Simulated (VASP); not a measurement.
A convergence study with VASP on Al$_{3}$Sc (L1_2): one setting is varied, all else stays as given below, so the limit is that of these other settings. The cell's lengths are 1 % over those of the tabulated start and one atom is moved, so it is off equilibrium.

```
Al3Sc
1.0
    4.14100     0.00000     0.00000
    0.00000     4.14100     0.00000
    0.00000     0.00000     4.14100
Sc Al
1 3
Cartesian
  0.00000   0.00000   0.00000
  0.00000   2.07050   2.07050
  2.07050   0.00000   2.07050
  2.13110   2.07050   0.00000
```

These are PBE GGA, VASP's PBE PAW potentials (set 64) (plane waves; VASP 6.6.1) values and carry that method's errors. The tightest run used: 1000 eV cut-off, 8×8×8 Γ-centred mesh, first-order Methfessel-Paxton smearing of 0.10 eV, potentials Sc_sv Al.

| setting | E (eV/atom) | pressure (GPa) | largest force (eV/Å) | plane waves |
|---|---|---|---|---|
| ENCUT = 150 | -4.5824 | -37.18 | 0.341 | 305 |
| ENCUT = 200 | -4.7991 | -5.10 | 0.341 | 480 |
| ENCUT = 250 | -4.8129 | -2.10 | 0.342 | 656 |

Q: These are the cheaper rows. Estimate the results at ENCUT = 1000, and how far the last row shown lies from them.

A: 
| quantity | tightest run | last row shown is off by |
|---|---|---|
| E (eV/atom) | -4.8192 | 0.0063 |
| pressure (GPa) | -1.95 | -0.16 |
| largest force (eV/Å) | 0.341 | 0.001 |

Left out are rungs that failed or repeat a setting and relaxations that didn't move; long series are thinned to 24 rows.

The compound is Al3Sc in the L1_2 structure. The cell was not relaxed at this level, it is distorted from the ideal structure.
